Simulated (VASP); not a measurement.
These are AM05 GGA, VASP's PBE PAW potentials (set 64) (plane waves; VASP) values and carry that method's errors.

Input for VASP

**KPOINTS**
```
k-points along high-symmetry lines
15
Line-mode
Reciprocal
  0.000000   0.000000   0.000000 ! GAMMA
  0.500000  -0.500000   0.500000 ! H

  0.500000  -0.500000   0.500000 ! H
  0.000000  -0.000000   0.500000 ! N

  0.000000  -0.000000   0.500000 ! N
  0.000000   0.000000   0.000000 ! GAMMA

  0.000000   0.000000   0.000000 ! GAMMA
  0.250000   0.250000   0.250000 ! P

  0.250000   0.250000   0.250000 ! P
  0.500000  -0.500000   0.500000 ! H

  0.250000   0.250000   0.250000 ! P
  0.000000  -0.000000   0.500000 ! N
```

INCAR:
```
# general
SYSTEM =Ba
PREC   =Accurate
ENCUT  =520
LREAL  =.False.
LASPH  =.True.
ICHARG =11

# electronic loop
EDIFF  =1E-7
NELM   =100
ALGO   =Normal
LMAXMIX=4

# smearing
ISMEAR =0
SIGMA  =0.05

# functional
GGA    =AM

# output
LWAVE  =.False.
LCHARG =.False.
LORBIT =11
```

File POSCAR:
```
Ba
1
   -2.4866876389     2.4866876389     2.4866876389
    2.4866876389    -2.4866876389     2.4866876389
    2.4866876389     2.4866876389    -2.4866876389
Ba
1
Direct
  0.0000000000   0.0000000000   0.0000000000
```

POTCAR, in this order: Ba_sv (PBE.64 set). Program: vasp_std. Read from the step before: CHGCAR.

The run wrote:

### OUTCAR
```
 ion  position               nearest neighbor table
   1  0.000  0.000  0.000-
  LATTYP: Found a body centered cubic cell.
 ALAT       =     4.9733752778
 Subroutine PRICEL returns:
 Original cell was already a primitive cell.
 Subroutine GETGRP returns: Found 48 space group operations
The static configuration has the point symmetry O_h .
The dynamic configuration has the point symmetry O_h .
 Subroutine INISYM returns: Found 48 space group operations
   k-points           NKPTS =     90   k-points in BZ     NKDIM =     90   number of bands    NBANDS=      9
   number of dos      NEDOS =    301   number of ions     NIONS =      1
   total plane-waves  NPLWV =  32768
   dimension x,y,z NGX =    32 NGY =   32 NGZ =   32
   dimension x,y,z NGXF=    64 NGYF=   64 NGZF=   64
   ions per type =               1
   PREC   = accura    normal or accurate (medium, high low for compatibility)
   ISTART =      0    job   : 0-new  1-cont  2-samecut
   ICHARG =     11    charge: 1-file 2-atom 10-const
   ISPIN  =      1    spin polarized calculation?
   LNONCOLLINEAR =      F non collinear calculations
   LSORBIT =      F    spin-orbit coupling
   INIWAV =      1    electr: 0-lowe 1-rand  2-diag
   ENCUT  =  520.0 eV  38.22 Ry    6.18 a.u.   8.01  8.01  8.01*2*pi/ulx,y,z
   NELM   =    100;   NELMIN=  2; NELMDL= -5     # of ELM steps
   EDIFF  = 0.1E-06   stopping-criterion for ELM
   LREAL  =      F    real-space projection
   NLSPLINE    = F    spline interpolate recip. space projectors
   LMAXMIX     =    4 max onsite mixed and CHGCAR
   VOSKOWN=      0    Vosko Wilk Nusair interpolation
   EDIFFG = 0.1E-05   stopping-criterion for IOM
   NSW    =      0    number of steps for IOM
   NBLOCK =      1;   KBLOCK =      1    inner block; outer block
   IBRION =     -1    ionic relax: 0-MD 1-quasi-New 2-CG
   NFREE  =      0    steps in history (QN), initial steepest desc. (CG)
   ISIF   =      2    stress and relaxation
   ISYM   =      2    0-nonsym 1-usesym 2-fastsym
   TEIN   =    0.0    initial temperature
   TEBEG  =    0.0;   TEEND  =   0.0 temperature during run
   SMASS  =  -3.00    Nose mass-parameter (am)
...
```

### OSZICAR
```
       N       E                     dE             d eps       ncg     rms          rms(c)
DAV:   1     0.568898425905E+02    0.56890E+02   -0.43076E+03  1620   0.912E+02
DAV:   2    -0.103317170658E+00   -0.56993E+02   -0.55914E+02  1949   0.150E+02
DAV:   3    -0.229371722447E+01   -0.21904E+01   -0.21698E+01  2102   0.348E+01
DAV:   4    -0.234773037739E+01   -0.54013E-01   -0.53992E-01  2470   0.439E+00
DAV:   5    -0.234822113674E+01   -0.49076E-03   -0.49069E-03  2300   0.276E-01
DAV:   6    -0.234822333239E+01   -0.21957E-05   -0.21945E-05  2409   0.153E-02
DAV:   7    -0.234822334918E+01   -0.16784E-07   -0.16788E-07  2361   0.899E-04
   1 F= -.23482233E+01 E0= -.23479216E+01  d E =-.603532E-03
```

**OUTCAR**
```
 val. band max:        1.6842114696   @ k =   0.1607   0.1607   0.3393

 cond. band min:       1.7654723234   @ k =   0.3214   0.0357   0.3214



 k-point     1 :       0.0000    0.0000    0.0000
  band No.  band energies     occupation
      1     -27.1837      2.00000
      2     -12.0888      2.00000
      3     -12.0888      2.00000
      4     -12.0888      2.00000
      5      -1.1030      2.00000
      6       3.5510      0.00000
      7       3.5510      0.00000
      8       3.5510      0.00000
      9       5.0103      0.00000

 k-point     2 :       0.0357   -0.0357    0.0357
  band No.  band energies     occupation
      1     -27.1825      2.00000
      2     -12.0982      2.00000
      3     -12.0929      2.00000
      4     -12.0929      2.00000
      5      -1.0533      2.00000
      6       3.5338      0.00000
      7       3.5338      0.00000
      8       3.5756      0.00000
      9       4.9008      0.00000

 k-point     3 :       0.0714   -0.0714    0.0714
  band No.  band energies     occupation
      1     -27.1790      2.00000
      2     -12.1252      2.00000
      3     -12.1051      2.00000
      4     -12.1051      2.00000
      5      -0.9070      2.00000
      6       3.4906      0.00000
      7       3.4906      0.00000
      8       3.6493      0.00000
      9       4.5688      0.00000

 k-point     4 :       0.1071   -0.1071    0.1071
  band No.  band energies     occupation
      1     -27.1734      2.00000
      2     -12.1658      2.00000
      3     -12.1248      2.00000
      4     -12.1248      2.00000
      5      -0.6728      2.00000
      6       3.4417      0.00000
      7       3.4417      0.00000
      8       3.7712      0.00000
      9       4.1495      0.00000

 k-point     5 :       0.1429   -0.1429    0.1429
  band No.  band energies     occupation
      1     -27.1661      2.00000
      2     -12.2149      2.00000
      3     -12.1512      2.00000
      4     -12.1512      2.00000
...
```

The density is held fixed in this step, so its total energy and stress have no physical meaning. Unless said otherwise, spin-orbit coupling is left out, though it shifts the bands of the heavy elements here.

The crystal is Ba in the bcc structure, a metal. The valence and conduction band edges in the log are only the highest filled and lowest empty levels at the k-points sampled along the path, so the space between them is no band gap. The occupations also come from these path points alone, not from a uniform mesh. It was relaxed first.
